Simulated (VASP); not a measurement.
These are PBEsol GGA, VASP's PBE PAW potentials (set 64) (plane waves; VASP) values and carry that method's errors.

A VASP calculation is set up with these files.

**INCAR**
```
SYSTEM=HgTe
PREC=Accurate; ENCUT=500; LREAL=F
LASPH=T
EDIFF=1E-6; NELM=100; ALGO=Normal
LMAXMIX=6
ISMEAR=1; SIGMA=0.1
GGA=PS
IBRION=2; NSW=40; ISIF=3
EDIFFG=-0.02; PSTRESS=100
LWAVE=F; LCHARG=F
```

**POSCAR**
```
HgTe
1
   -0.0000000000     3.0905313349     3.0905313349
    3.0905313349     0.0000000000     3.0905313349
    3.0905313349     3.0905313349    -0.0000000000
Hg Te
1 1
Direct
  1.0000000000   1.0000000000   1.0000000000
  0.2500000000   0.2500000000   0.2500000000
```

**KPOINTS**
```
Automatic mesh
0
Gamma
10 10 10
0 0 0
```

POTCAR, in this order: Hg Te (PBE.64 set). Program: vasp_std.

The resulting files:

OSZICAR:
```
       N       E                     dE             d eps       ncg     rms          rms(c)
DAV:   1     0.109397832049E+03    0.10940E+03   -0.83664E+03  1222   0.119E+03
DAV:   2    -0.322301925418E+00   -0.10972E+03   -0.10421E+03  1342   0.273E+02
DAV:   3    -0.434023333930E+01   -0.40179E+01   -0.40049E+01  1497   0.542E+01
DAV:   4    -0.437626926449E+01   -0.36036E-01   -0.36033E-01  1637   0.489E+00
DAV:   5    -0.437647510112E+01   -0.20584E-03   -0.20584E-03  1502   0.299E-01    0.107E+01
DAV:   6    -0.412429881493E+01    0.25218E+00   -0.60568E-01  1412   0.124E+01    0.808E+00
DAV:   7    -0.410898991582E+01    0.15309E-01   -0.15056E-01  1380   0.330E+00    0.252E+00
DAV:   8    -0.410628209438E+01    0.27078E-02   -0.18309E-02  1292   0.194E+00    0.788E-01
DAV:   9    -0.410606101590E+01    0.22108E-03   -0.98397E-04  1377   0.392E-01    0.215E-01
DAV:  10    -0.410605972202E+01    0.12939E-05   -0.98679E-05  1396   0.100E-01    0.602E-02
DAV:  11    -0.410606659819E+01   -0.68762E-05   -0.32580E-05  1342   0.661E-02    0.499E-02
DAV:  12    -0.410606430442E+01    0.22938E-05   -0.62303E-06  1312   0.326E-02    0.170E-02
DAV:  13    -0.410606409096E+01    0.21345E-06   -0.11691E-06   864   0.722E-03
   1 F= -.42122212E+00 E0= -.42124895E+00  d E =-.421222E+00
```

File OUTCAR:
```
------------------------ aborting loop because EDIFF is reached ----------------------------------------
  FORCE on cell =-STRESS in cart. coord.  units (eV):
  Direction    XX          YY          ZZ          XY          YZ          ZX
  --------------------------------------------------------------------------------------
  Total        3.6849947      3.6849947      3.6849947      0.0000000      0.0000000      0.0000000
  in kB      100.0041458    100.0041458    100.0041458      0.0000000      0.0000000      0.0000000
  external PRESSURE =       0.0041458 kB  Pullay stress =     100.0000000 kB
  volume of cell :       59.04
      direct lattice vectors                 reciprocal lattice vectors
     0.000000000  3.090531335  3.090531335    -0.161784478  0.161784478  0.161784478
     3.090531335  0.000000000  3.090531335     0.161784478 -0.161784478  0.161784478
     3.090531335  3.090531335  0.000000000     0.161784478  0.161784478 -0.161784478
 POSITION                                       TOTAL-FORCE (eV/Angst)
 -----------------------------------------------------------------------------------
      0.00000      0.00000      0.00000        -0.000000     -0.000000     -0.000000
      1.54527      1.54527      1.54527         0.000000      0.000000      0.000000
 -----------------------------------------------------------------------------------
    total drift:                               -0.000000     -0.000000     -0.000000
  FREE ENERGIE OF THE ION-ELECTRON SYSTEM (eV)
  ---------------------------------------------------
  free  energy   TOTEN  =        -4.1060640910 eV

  energy  without entropy=       -4.1061445700  energy(sigma->0) =       -4.10609092
  enthalpy is  TOTEN    =        -0.4212221224 eV   P V=        3.6848419686

 reached required accuracy - stopping structural energy minimisation
```
(Selected blocks of OUTCAR.)

The compound is HgTe in the zinc blende structure. It was relaxed first under an external pressure of 10 GPa. Real HgTe leaves zinc blende for denser phases well below this pressure; here the symmetry of the starting cell holds the structure, so this is a hypothetical compressed state.
